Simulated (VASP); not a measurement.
# SbRh (Pm-3m) in VASP: further runs

SbRh is run at these levels: PBE; tasks: single point, relaxation of cell and atoms.

Everything below comes from runs of VASP 6.6.1. Logs are shortened: lines on timing, memory, paths and dates and some standing lists are left out, and cuts for length are marked.

## 1. The cell of the first run

Symmetry: Pm-3m, No. 221, cubic system. The conventional cell has a = 3.321 Å, b = 3.321 Å, c = 3.321 Å, α = 90.00°, β = 90.00°, γ = 90.00°. Sb (site symmetry m-3m) has 8 Rh at 2.88 Å and 6 Sb at 3.32 Å within 3.8 Å. Rh (site symmetry m-3m) has 8 Sb at 2.88 Å and 6 Rh at 3.32 Å within 3.8 Å.

## 2. Single point, PBE

Contents of INCAR:

```
SYSTEM = SbRh
PREC = Accurate
ENCUT = 500
EDIFF = 1E-6
ISMEAR = 0
SIGMA = 0.1
LREAL = .FALSE.
LASPH = .TRUE.
NELM = 120
ALGO = Normal
ISIF = 2
LWAVE = .FALSE.
LCHARG = .FALSE.
GGA = PE
NBANDS = 17
GGA_COMPAT = .FALSE.
```

Contents of KPOINTS:

```
Automatic mesh
0
G
  6 6 6
  0 0 0
```

Contents of POSCAR:

```
SbRh
1.0
    3.3211972208      0.0000000000      0.0000000000
    0.0000000000      3.3211972208      0.0000000000
    0.0000000000      0.0000000000      3.3211972208
Sb Rh
1 1
Direct
    0.5000000000      0.5000000000      0.5000000000
    0.0000000000      0.0000000000      0.0000000000
```

Potentials or basis: VASP PAW PBE potentials, release 64 (Sb, Rh_pv).

On the command line:

```console
$ cat potpaw_PBE.64/Sb/POTCAR potpaw_PBE.64/Rh_pv/POTCAR > POTCAR
$ mpirun -np 1 vasp_std > vasp.out
```

OUTCAR:

```text
SYSTEM = SbRh
   PREC = Accurate
   ENCUT = 500
   EDIFF = 1E-6
   ISMEAR = 0
   LREAL = .FALSE.
   LASPH = .TRUE.
   NELM = 120
   ISIF = 2
   GGA = PE

 ion  position               nearest neighbor table
   1  0.500  0.500  0.500-   2 2.88   2 2.88   2 2.88   2 2.88   2 2.88   2 2.88   2 2.88   2 2.88

   2  0.000  0.000  0.000-   1 2.88   1 2.88   1 2.88   1 2.88   1 2.88   1 2.88   1 2.88   1 2.88

  LATTYP: Found a simple cubic cell.
 ALAT       =     3.3211972208

  Lattice vectors:

 A1 = (   3.3211972208,   0.0000000000,   0.0000000000)
 A2 = (   0.0000000000,   3.3211972208,   0.0000000000)
 A3 = (   0.0000000000,   0.0000000000,   3.3211972208)

Analysis of symmetry for initial positions (statically):
=====================================================================
 Subroutine PRICEL returns:
 Original cell was already a primitive cell.

 Routine SETGRP: Setting up the symmetry group for a
 simple cubic supercell.

 Subroutine GETGRP returns: Found 48 space group operations
 (whereof 48 operations were pure point group operations)
 out of a pool of 48 trial point group operations.

The static configuration has the point symmetry O_h .

Analysis of symmetry for dynamics (positions and initial velocities):
=====================================================================
 Subroutine PRICEL returns:
 Original cell was already a primitive cell.

 Routine SETGRP: Setting up the symmetry group for a
 simple cubic supercell.

 Subroutine GETGRP returns: Found 48 space group operations
 (whereof 48 operations were pure point group operations)
 out of a pool of 48 trial point group operations.

The dynamic configuration has the point symmetry O_h .

 Subroutine INISYM returns: Found 48 space group operations
 (whereof 48 operations are pure point group operations),
 and found     1 'primitive' translations

----------------------------------------------------------------------------------------

                                     Primitive cell

  volume of cell :      36.6340

  direct lattice vectors                    reciprocal lattice vectors
     3.321197221  0.000000000  0.000000000     0.301096241  0.000000000  0.000000000
     0.000000000  3.321197221  0.000000000     0.000000000  0.301096241  0.000000000
     0.000000000  0.000000000  3.321197221     0.000000000  0.000000000  0.301096241

  length of vectors
     3.321197221  3.321197221  3.321197221     0.301096241  0.301096241  0.301096241

  position of ions in fractional coordinates (direct lattice)
     0.500000000  0.500000000  0.500000000
     0.000000000  0.000000000  0.000000000

  ion indices of the primitive-cell ions
   primitive index   ion index
                 1           1
                 2           2

----------------------------------------------------------------------------------------

 KPOINTS: Automatic mesh

Automatic generation of k-mesh.
 Grid dimensions read from file:
 generate k-points for:    6    6    6

 Generating k-lattice:

  Cartesian coordinates                     Fractional coordinates (reciprocal lattice)
     0.050182707  0.000000000  0.000000000     0.166666667  0.000000000  0.000000000
     0.000000000  0.050182707  0.000000000     0.000000000  0.166666667  0.000000000
     0.000000000  0.000000000  0.050182707     0.000000000  0.000000000  0.166666667

  Length of vectors
     0.050182707  0.050182707  0.050182707

  Shift w.r.t. Gamma in fractional coordinates (k-lattice)
     0.000000000  0.000000000  0.000000000

 Subroutine IBZKPT returns following result:
 ===========================================

 Found     20 irreducible k-points:

 Following reciprocal coordinates:
            Coordinates               Weight
  0.000000  0.000000  0.000000      1.000000
  0.166667  0.000000  0.000000      6.000000
  0.333333  0.000000  0.000000      6.000000
  0.500000  0.000000  0.000000      3.000000
  0.166667  0.166667  0.000000     12.000000
  0.333333  0.166667  0.000000     24.000000
[... 12 lines left out ...]
  0.500000  0.500000  0.333333      6.000000
  0.500000  0.500000  0.500000      1.000000
   k-points           NKPTS =     20   k-points in BZ     NKDIM =     20   number of bands    NBANDS=     17
   number of dos      NEDOS =    301   number of ions     NIONS =      2
   total plane-waves  NPLWV =  13824
   dimension x,y,z NGX =    24 NGY =   24 NGZ =   24
   dimension x,y,z NGXF=    48 NGYF=   48 NGZF=   48
   ions per type =               1   1
   NGX,Y,Z   is equivalent  to a cutoff of  12.01, 12.01, 12.01 a.u.
   NGXF,Y,Z  is equivalent  to a cutoff of  24.03, 24.03, 24.03 a.u.
 SYSTEM =  SbRh
   PREC   = accura    normal or accurate (medium, high low for compatibility)
   ISTART =      0    job   : 0-new  1-cont  2-samecut
   ICHARG =      2    charge: 1-file 2-atom 10-const
   ISPIN  =      1    spin polarized calculation?
   LNONCOLLINEAR =      F non collinear calculations
   LSORBIT =      F    spin-orbit coupling
   LASPH  =      T    aspherical Exc in radial PAW
   ENCUT  =  500.0 eV  36.75 Ry    6.06 a.u.   6.06  6.06  6.06*2*pi/ulx,y,z
   NELM   =    120;   NELMIN=  2; NELMDL= -5     # of ELM steps
   EDIFF  = 0.1E-05   stopping-criterion for ELM
   LREAL  =      F    real-space projection
   EDIFFG = 0.1E-04   stopping-criterion for IOM
   NSW    =      0    number of steps for IOM
   IBRION =     -1    ionic relax: 0-MD 1-quasi-New 2-CG
   NFREE  =      0    steps in history (QN), initial steepest desc. (CG)
   ISIF   =      2    stress and relaxation
   ISYM   =      2    0-nonsym 1-usesym 2-fastsym
   POTIM  = 0.5000    time-step for ionic-motion
   TEBEG  =    0.0;   TEEND  =   0.0 temperature during run
   PSTRESS=    0.0 pullay stress
   NELECT =      20.0000    total number of electrons
   NUPDOWN=      -1.0000    fix difference up-down
   EMIN   =  10.00;   EMAX   =-10.00  energy-range for DOS
   EFERMI =   0.00;   METHOD = LEGACY
   ISMEAR =     0;   SIGMA  =   0.10  broadening in eV -4-tet -1-fermi 0-gaus
   EFERMI_NEDOS =   21; number of points for ismear=-14 and -15
   IALGO  =     38    algorithm
   IMIX   =      4    mixing-type and parameters
     AMIX     =   0.40;   BMIX     =  1.00
     AMIX_MAG =   1.60;   BMIX_MAG =  1.00
  volume/ion in A,a.u.               =      18.32       123.61
  Fermi-wavevector in a.u.,A,eV,Ry     =   1.338002  2.528458 24.357829  1.790250
  Thomas-Fermi vector in A             =   2.466507
   LORBIT       =      0    0 simple, 1 ext, 2 COOP (PROOUT), +10 PAW based schemes
   GGA     = PE    functional components
   LHFCALC =     F    Hartree Fock is set to
   AEXX    =    0.0000 exact exchange contribution
   IVDW    =     0    specifies the selected vdW correction
   LEPSILON=     F    determine dielectric tensor
   LRPA    =     F    only Hartree local field effects (RPA)
 non-spin polarized calculation
 Gauss-broadening in eV      SIGMA  =   0.10
  energy-cutoff  :      500.00
  volume of cell :       36.63
 maximum number of plane-waves:       952
   NGX = 13   NGY = 13   NGZ = 13

 number of electron      19.9999996 magnetization

 Free energy of the ion-electron system (eV)
  ---------------------------------------------------
  ext. energy  EPLUGINS =         0.00000000
  ---------------------------------------------------
  free energy    TOTEN  =       -11.64522741 eV

  energy without entropy =      -11.63953468  energy(sigma->0) =      -11.64238105

 E-fermi :  10.9121     XC(G=0): -12.1180

 val. band max:       10.8308134808   @ k =   0.3333   0.3333   0.1667
 cond. band min:      10.9923789573   @ k =   0.5000   0.5000   0.0000
 fundamental gap:      0.1615654765
 Fermi energy:        10.9121255174

 k-point     1 :       0.0000    0.0000    0.0000
  band No.  band energies     occupation
      1     -34.9389      2.00000
      2     -34.9389      2.00000
      3     -34.9389      2.00000
      4      -1.7732      2.00000
      5       7.6405      2.00000
      6       7.6405      2.00000
[... 9 lines left out ...]
     16      25.5689      0.00000
     17      25.5689      0.00000

 k-point     2 :       0.1667    0.0000    0.0000
  band No.  band energies     occupation
      1     -34.9495      2.00000
      2     -34.9378      2.00000
      3     -34.9378      2.00000
      4      -1.3974      2.00000
      5       7.2385      2.00000
      6       7.7198      2.00000
[... 9 lines left out ...]
     16      24.1350      0.00000
     17      24.1350      0.00000

 k-point     3 :       0.3333    0.0000    0.0000
  band No.  band energies     occupation
      1     -34.9708      2.00000
      2     -34.9357      2.00000
      3     -34.9357      2.00000
      4      -0.3684      2.00000
      5       5.2684      2.00000
      6       7.8877      2.00000
[... 9 lines left out ...]
     16      21.2718      0.00000
     17      22.1599      0.00000

 k-point     4 :       0.5000    0.0000    0.0000
  band No.  band energies     occupation
      1     -34.9814      2.00000
      2     -34.9346      2.00000
      3     -34.9346      2.00000
      4       0.5189      2.00000
      5       3.8200      2.00000
      6       7.9769      2.00000
[... 9 lines left out ...]
     16      19.4321      0.00000
     17      20.4149      0.00000
[... 263 lines left out ...]
      1     -34.9738      2.00000
      2     -34.9630      2.00000
      3     -34.9620      2.00000
      4       2.3843      2.00000
      5       5.6166      2.00000
      6       5.9933      2.00000
[... 9 lines left out ...]
     16      20.3989      0.00000
     17      26.3018      0.00000

 k-point    19 :       0.5000    0.5000    0.3333
  band No.  band energies     occupation
      1     -34.9725      2.00000
      2     -34.9725      2.00000
      3     -34.9613      2.00000
      4       3.0526      2.00000
      5       5.6125      2.00000
      6       5.6125      2.00000
[... 9 lines left out ...]
     16      18.4582      0.00000
     17      27.4981      0.00000

 k-point    20 :       0.5000    0.5000    0.5000
  band No.  band energies     occupation
      1     -34.9711      2.00000
      2     -34.9711      2.00000
      3     -34.9711      2.00000
      4       4.4863      2.00000
      5       5.4128      2.00000
      6       5.4128      2.00000
[... 9 lines left out ...]
     16      16.6362      0.00000
     17      29.6769      0.00000

------------------------ aborting loop because EDIFF is reached ----------------------------------------

  FORCE on cell =-STRESS in cart. coord.  units (eV):
  Direction    XX          YY          ZZ          XY          YZ          ZX
  --------------------------------------------------------------------------------------
  -------------------------------------------------------------------------------------
  Total       -0.0613536     -0.0613536     -0.0613536      0.0000000      0.0000000      0.0000000
  in kB       -2.6832856     -2.6832856     -2.6832856      0.0000000      0.0000000      0.0000000
  external PRESSURE =      -2.6832856 kB  Pullay stress =       0.0000000 kB

 VOLUME and BASIS-vectors are now :
 -----------------------------------------------------------------------------
  energy-cutoff  :      500.00
  volume of cell :       36.63
      direct lattice vectors                 reciprocal lattice vectors
     3.321197221  0.000000000  0.000000000     0.301096241  0.000000000  0.000000000
     0.000000000  3.321197221  0.000000000     0.000000000  0.301096241  0.000000000
     0.000000000  0.000000000  3.321197221     0.000000000  0.000000000  0.301096241

 POSITION                                       TOTAL-FORCE (eV/Angst)
 -----------------------------------------------------------------------------------
      1.66060      1.66060      1.66060         0.000000      0.000000      0.000000
      0.00000      0.00000      0.00000         0.000000      0.000000      0.000000
 -----------------------------------------------------------------------------------
    total drift:                                0.000000      0.000000      0.000000

  FREE ENERGIE OF THE ION-ELECTRON SYSTEM (eV)
  ---------------------------------------------------
  free  energy   TOTEN  =       -11.6452274141 eV

  energy  without entropy=      -11.6395346779  energy(sigma->0) =      -11.64238105
```

Run time: 8.1 s. Hardware: 1 thread of Intel Xeon (Emerald Rapids), shared host; peak memory 0.14 GiB.

Results:

```yaml
Free_energy: -11.6452 eV
Pressure: -0.3 GPa
Band_gap_on_the_k_mesh: zero (bands 10 and 11 overlap by 2.88 eV)
```

Caveat: spin-orbit coupling is left out, which moves the levels of the heavy elements.

## 3. Relaxation of cell and atoms, PBE

Contents of INCAR:

```
SYSTEM = SbRh
PREC     = Accurate       ! precision mode
ENCUT    = 500            ! plane-wave cutoff, eV
EDIFF    = 1E-7           ! SCF threshold, eV
ISMEAR   = 0              ! smearing method
SIGMA    = 0.1            ! smearing width, eV
LREAL    = .FALSE.        ! projectors in reciprocal space
LASPH    = .TRUE.         ! aspherical terms in the spheres
NELM     = 120            ! most SCF steps
ALGO     = Normal         ! electronic algorithm
ISIF     = 3              ! what is computed and relaxed
LWAVE    = .FALSE.        ! write WAVECAR
LCHARG   = .FALSE.        ! write CHGCAR
GGA      = PE             ! functional
IBRION   = 2              ! ionic algorithm
NSW      = 100            ! ionic steps
EDIFFG   = -0.01          ! ionic threshold
GGA_COMPAT= .FALSE.      
NELMIN   = 4
```

Contents of KPOINTS:

```
Automatic mesh
0
G
  16 16 16
  0 0 0
```

POSCAR is that of step 2.

Potentials or basis: VASP PAW PBE potentials, release 64 (Sb, Rh_pv).

On the command line:

```console
$ cat potpaw_PBE.64/Sb/POTCAR potpaw_PBE.64/Rh_pv/POTCAR > POTCAR
$ mpirun -np 1 vasp_std > vasp.out
```

It took 73 s on 1 thread of Intel Xeon (Emerald Rapids), shared host; peak memory 0.21 GiB.

The run converged. Its results:

```
Free energy                           : -11.6729 eV
Relaxed volume                        : 18.09 Å³/atom
Relaxed cell                          : a = 3.307 Å, b = 3.307 Å, c = 3.307 Å, α = 90.00°, β = 90.00°, γ = 90.00°
Space group after relaxing (to 0.1 Å) : Pm-3m (No. 221)
Energy gained by relaxing             : 1.2 meV/atom
Ionic steps                           : 3
Pressure after relaxing               : 0.0 GPa
Band gap on the k mesh                : zero (bands 10 and 11 overlap by 2.85 eV)
```

Step by step:
```csv
step,energy change (eV),largest force (eV/Å),pressure (GPa),volume (Å³)
1,0.0000,0.0000,-1.68,36.63
2,0.0013,0.0000,2.22,35.63
3,-0.0024,0.0000,0.01,36.18
```

Final structure:
```
Sb Rh
1.0
     3.30737    0.00000    0.00000
     0.00000    3.30737    0.00000
     0.00000    0.00000    3.30737
Sb Rh
1 1
Cartesian
  1.6537 1.6537 1.6537
  0.0000 0.0000 0.0000
```

Levels at points of the mesh, in eV from the Fermi level:
```
           k point  band 7  band 8  band 9  band 10  band 11  band 12  band 13  band 14
(0.00, 0.00, 0.00)   -1.39   -1.39   -1.39     0.96     0.96     0.96     5.58     8.08
(0.50, 0.00, 0.00)   -2.99   -2.99   -1.36    -0.34     5.49     5.49     6.50     7.55
(0.50, 0.50, 0.00)   -3.27   -2.08   -2.08    -0.54     0.02     2.09     4.12     9.77
(0.50, 0.50, 0.50)   -5.70   -0.49   -0.49     2.31     2.31     2.31     2.96     2.96
```

Caveat: spin-orbit coupling is left out, which moves the levels of the heavy elements.

The gap in the log of VASP goes by the Fermi energy; the results here count the filled bands.